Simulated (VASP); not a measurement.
Output of a VASP run:

**OUTCAR**
```
 ion  position               nearest neighbor table
   1  0.000  0.000  0.000-   2 2.20   2 2.20   2 2.20   2 2.20   2 2.20   2 2.20
   2  0.500  0.500  0.500-   1 2.20   1 2.20   1 2.20   1 2.20   1 2.20   1 2.20
  LATTYP: Found a face centered cubic cell.
 ALAT       =     4.3978521966
 Subroutine PRICEL returns:
 Original cell was already a primitive cell.
 Subroutine GETGRP returns: Found 48 space group operations
The static configuration has the point symmetry O_h .
The dynamic configuration has the point symmetry O_h .
 Subroutine INISYM returns: Found 48 space group operations
 Subroutine IBZKPT returns following result:
 Found    104 irreducible k-points:

 Following reciprocal coordinates:
            Coordinates               Weight
  0.000000  0.000000  0.000000      1.000000
  0.071429  0.000000  0.000000      8.000000
  0.142857  0.000000  0.000000      8.000000
  0.214286  0.000000  0.000000      8.000000
  0.285714  0.000000  0.000000      8.000000
  0.357143  0.000000  0.000000      8.000000
  0.428571  0.000000  0.000000      8.000000
  0.500000  0.000000  0.000000      4.000000
  0.071429  0.071429  0.000000      6.000000
  0.142857  0.071429  0.000000     24.000000
  0.214286  0.071429  0.000000     24.000000
  0.285714  0.071429  0.000000     24.000000
  0.357143  0.071429  0.000000     24.000000
  0.428571  0.071429  0.000000     24.000000
  0.500000  0.071429  0.000000     24.000000
 -0.428571  0.071429  0.000000     24.000000
 -0.357143  0.071429  0.000000     24.000000
 -0.285714  0.071429  0.000000     24.000000
 -0.214286  0.071429  0.000000     24.000000
 -0.142857  0.071429  0.000000     24.000000
 -0.071429  0.071429  0.000000     12.000000
  0.142857  0.142857  0.000000      6.000000
  0.214286  0.142857  0.000000     24.000000
  0.285714  0.142857  0.000000     24.000000
  0.357143  0.142857  0.000000     24.000000
  0.428571  0.142857  0.000000     24.000000
  0.500000  0.142857  0.000000     24.000000
 -0.428571  0.142857  0.000000     24.000000
 -0.357143  0.142857  0.000000     24.000000
 -0.285714  0.142857  0.000000     24.000000
 -0.214286  0.142857  0.000000     24.000000
 -0.142857  0.142857  0.000000     12.000000
  0.214286  0.214286  0.000000      6.000000
  0.285714  0.214286  0.000000     24.000000
  0.357143  0.214286  0.000000     24.000000
  0.428571  0.214286  0.000000     24.000000
  0.500000  0.214286  0.000000     24.000000
 -0.428571  0.214286  0.000000     24.000000
 -0.357143  0.214286  0.000000     24.000000
 -0.285714  0.214286  0.000000     24.000000
   k-points           NKPTS =    104   k-points in BZ     NKDIM =    104   number of bands    NBANDS=     12
   number of dos      NEDOS =    301   number of ions     NIONS =      2
   total plane-waves  NPLWV =  21952
   dimension x,y,z NGX =    28 NGY =   28 NGZ =   28
   dimension x,y,z NGXF=    56 NGYF=   56 NGZF=   56
   ions per type =               1   1
   PREC   = accura    normal or accurate (medium, high low for compatibility)
   ISTART =      0    job   : 0-new  1-cont  2-samecut
   ICHARG =      2    charge: 1-file 2-atom 10-const
   ISPIN  =      1    spin polarized calculation?
   LNONCOLLINEAR =      F non collinear calculations
   LSORBIT =      F    spin-orbit coupling
   INIWAV =      1    electr: 0-lowe 1-rand  2-diag
   ENCUT  =  620.0 eV  45.57 Ry    6.75 a.u.   6.31  6.31  6.31*2*pi/ulx,y,z
   NELM   =    100;   NELMIN=  2; NELMDL= -5     # of ELM steps
   EDIFF  = 0.1E-05   stopping-criterion for ELM
   LREAL  =      F    real-space projection
   NLSPLINE    = F    spline interpolate recip. space projectors
   LMAXMIX     =    4 max onsite mixed and CHGCAR
   VOSKOWN=      0    Vosko Wilk Nusair interpolation
   EDIFFG = -.2E-01   stopping-criterion for IOM
   NSW    =     40    number of steps for IOM
   NBLOCK =      1;   KBLOCK =     40    inner block; outer block
   IBRION =      2    ionic relax: 0-MD 1-quasi-New 2-CG
...
```

**OSZICAR**
```
       N       E                     dE             d eps       ncg     rms          rms(c)
DAV:   1     0.146621645773E+03    0.14662E+03   -0.10773E+04  2496   0.164E+03
DAV:   2    -0.182257196117E+02   -0.16485E+03   -0.15566E+03  2908   0.397E+02
DAV:   3    -0.254233924549E+02   -0.71977E+01   -0.70807E+01  3360   0.798E+01
DAV:   4    -0.256818280558E+02   -0.25844E+00   -0.25829E+00  3396   0.139E+01
DAV:   5    -0.256871983658E+02   -0.53703E-02   -0.53701E-02  3372   0.176E+00    0.294E+01
DAV:   6    -0.223506202066E+02    0.33366E+01   -0.16717E+01  2804   0.351E+01    0.131E+01
DAV:   7    -0.222665863548E+02    0.84034E-01   -0.83766E-01  3240   0.817E+00    0.870E+00
DAV:   8    -0.222461385975E+02    0.20448E-01   -0.12450E-01  2892   0.350E+00    0.114E+00
DAV:   9    -0.222436568581E+02    0.24817E-02   -0.25603E-02  3220   0.117E+00    0.398E-01
DAV:  10    -0.222436018159E+02    0.55042E-04   -0.27564E-03  2840   0.643E-01    0.236E-01
DAV:  11    -0.222435777670E+02    0.24049E-04   -0.21540E-04  2808   0.195E-01    0.546E-02
DAV:  12    -0.222435735872E+02    0.41798E-05   -0.82630E-06  3372   0.346E-02    0.615E-03
DAV:  13    -0.222435735186E+02    0.68578E-07   -0.41710E-07  1600   0.826E-03
   1 F= -.18261837E+02 E0= -.18261523E+02  d E =-.182618E+02
```

OUTCAR:
```
------------------------ aborting loop because EDIFF is reached ----------------------------------------
  FORCE on cell =-STRESS in cart. coord.  units (eV):
  Direction    XX          YY          ZZ          XY          YZ          ZX
  --------------------------------------------------------------------------------------
  Total        3.9791849      3.9791849      3.9791849      0.0000000      0.0000000      0.0000000
  in kB      299.8077124    299.8077124    299.8077124      0.0000000      0.0000000      0.0000000
  external PRESSURE =      -0.1922876 kB  Pullay stress =     300.0000000 kB
  volume of cell :       21.26
      direct lattice vectors                 reciprocal lattice vectors
     0.000000000  2.198926098  2.198926098    -0.227383722  0.227383722  0.227383722
     2.198926098  0.000000000  2.198926098     0.227383722 -0.227383722  0.227383722
     2.198926098  2.198926098  0.000000000     0.227383722  0.227383722 -0.227383722
  FREE ENERGIE OF THE ION-ELECTRON SYSTEM (eV)
  ---------------------------------------------------
  free  energy   TOTEN  =       -22.2435735186 eV

  energy  without entropy=      -22.2426342200  energy(sigma->0) =      -22.24326042
  enthalpy is  TOTEN    =       -18.2618365317 eV   P V=        3.9817369870

 reached required accuracy - stopping structural energy minimisation
```
(Selected blocks of OUTCAR.)

POSCAR:
```
ZrN
1
    0.0000000000     2.1989260983     2.1989260983
    2.1989260983    -0.0000000000     2.1989260983
    2.1989260983     2.1989260983     0.0000000000
Zr N
1 1
Direct
  0.0000000000   0.0000000000   1.0000000000
  0.5000000000   0.5000000000   0.5000000000
```

### Question
Reconstruct the remaining input files.

### Answer
One answer among several that fit: the input of the run itself, LDA (Ceperley-Alder, Perdew-Zunger), plane waves, VASP's LDA PAW potentials (set 64).

File KPOINTS:
```
Automatic mesh
0
Gamma
14 14 14
0 0 0
```

### INCAR
```
# general
SYSTEM   =  ZrN
PREC     =  Accurate
ENCUT    =  620
LREAL    =  .FALSE.   # projection in real space or not
LASPH    =  .TRUE.

# electronic loop
EDIFF    =  1E-6
NELM     =  100   # most electronic steps
ALGO     =  Normal
LMAXMIX  =  4

# smearing
ISMEAR   =  1
SIGMA    =  0.1

# ions
IBRION   =  2
NSW      =  40
ISIF     =  3
EDIFFG   =  -0.02
PSTRESS  =  300

# output
LWAVE    =  .FALSE.
LCHARG   =  .FALSE.
```

POTCAR, in this order: Zr_sv N (LDA.64 set). Program: vasp_std.

The compound is ZrN in the rock salt structure. It was relaxed first under an external pressure of 30 GPa. The electron count is odd and the run is not spin-polarised, which forces a metal.
